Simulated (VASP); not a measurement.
Given:

```yaml
crystal:
  lattice:
    - [3.91351, -2.27036, -0.32062]
    - [3.91351, 2.27036, -0.32062]
    - [-2.01091, 0.00000, 7.60128]
  atoms:
    - { symbol: Eu, position: [0.00000, 0.50000, 0.00000] }
    - { symbol: Eu, position: [0.50000, 0.00000, 0.50000] }
    - { symbol: Te, position: [0.74943, 0.25057, 0.25000] }
    - { symbol: Te, position: [0.25057, 0.74943, 0.75000] }
```

All values below come from PBEsol GGA, VASP's PBE PAW potentials (set 64) (plane waves; VASP). Settings: 480 eV cut-off, 6×6×4 Γ-centred mesh, Gaussian smearing of 0.050 eV, potentials Eu_2 Te.

The 4f electrons are frozen in the core of the lanthanide potential, so 4f levels, which can set the real gap, and their magnetism are missing. Unless said otherwise, spin-orbit coupling is left out, though it shifts the bands of the heavy elements here.

Each row applies one change to this cell, which was relaxed at other settings and keeps the small stress of the first row; at a fixed cut-off the stress holds a Pulay part, so it need not integrate to ΔE exactly. Stress is in GPa, positive when the cell is compressed; gaps are those on the k-mesh, and 0.00 means metallic.

```json
[
 {"change": "none", "ΔE (meV/atom)": "0.0", "σxx": "0.06", "σyy": "0.00", "σzz": "0.00", "largest shear component, with its sign (GPa)": "0.01", "largest force (eV/Å)": "0.011", "gap (eV)": "1.04"},
 {"change": "isotropic strain of -1.5 %", "ΔE (meV/atom)": "9.4", "σxx": "2.15", "σyy": "2.10", "σzz": "2.09", "largest shear component, with its sign (GPa)": "0.01", "largest force (eV/Å)": "0.013", "gap (eV)": "0.87"},
 {"change": "uniaxial strain of +3.0 % along z", "ΔE (meV/atom)": "?", "σxx": "?", "σyy": "?", "σzz": "?", "largest shear component, with its sign (GPa)": "?", "largest force (eV/Å)": "?", "gap (eV)": "?"},
 {"change": "atom 2 (Eu) moved by -0.100 Å along y", "ΔE (meV/atom)": "?", "σxx": "?", "σyy": "?", "σzz": "?", "largest shear component, with its sign (GPa)": "?", "largest force (eV/Å)": "?", "gap (eV)": "?"},
 {"change": "atom 2 (Eu) moved by 0.050 Å along x", "ΔE (meV/atom)": "1.0", "σxx": "0.07", "σyy": "0.02", "σzz": "0.03", "largest shear component, with its sign (GPa)": "-0.01", "largest force (eV/Å)": "0.167", "gap (eV)": "1.04"},
 {"change": "atom 2 (Eu) moved by -0.150 Å along y", "ΔE (meV/atom)": "9.4", "σxx": "0.16", "σyy": "0.18", "σzz": "0.19", "largest shear component, with its sign (GPa)": "0.20", "largest force (eV/Å)": "0.507", "gap (eV)": "1.07"},
 {"change": "atom 4 (Te) moved by -0.025 Å along x", "ΔE (meV/atom)": "0.3", "σxx": "0.06", "σyy": "0.01", "σzz": "0.01", "largest shear component, with its sign (GPa)": "0.01", "largest force (eV/Å)": "0.094", "gap (eV)": "1.04"},
 {"change": "atom 1 (Eu) moved by -0.025 Å along y", "ΔE (meV/atom)": "0.3", "σxx": "0.06", "σyy": "0.01", "σzz": "0.00", "largest shear component, with its sign (GPa)": "0.01", "largest force (eV/Å)": "0.083", "gap (eV)": "1.04"}
]
```

**Question.** Fill in the missing entries.

**Answer.** 
- uniaxial strain of +3.0 % along z, ΔE (meV/atom): 5.8
- uniaxial strain of +3.0 % along z, σxx: -0.83
- uniaxial strain of +3.0 % along z, σyy: -0.76
- uniaxial strain of +3.0 % along z, σzz: -1.86
- uniaxial strain of +3.0 % along z, largest shear component, with its sign (GPa): 0.09
- uniaxial strain of +3.0 % along z, largest force (eV/Å): 0.010
- uniaxial strain of +3.0 % along z, gap (eV): 1.08
- atom 2 (Eu) moved by -0.100 Å along y, ΔE (meV/atom): 4.2
- atom 2 (Eu) moved by -0.100 Å along y, σxx: 0.10
- atom 2 (Eu) moved by -0.100 Å along y, σyy: 0.08
- atom 2 (Eu) moved by -0.100 Å along y, σzz: 0.08
- atom 2 (Eu) moved by -0.100 Å along y, largest shear component, with its sign (GPa): 0.09
- atom 2 (Eu) moved by -0.100 Å along y, largest force (eV/Å): 0.335
- atom 2 (Eu) moved by -0.100 Å along y, gap (eV): 1.05

Failed runs are left out, and for metals the shear rows, which the mesh's noise covers.

The structure was generated: EuTe was put into the tenorite type (C2/c), but relaxed almost exactly to the rock-salt type, its known phase, here described in a monoclinic cell.
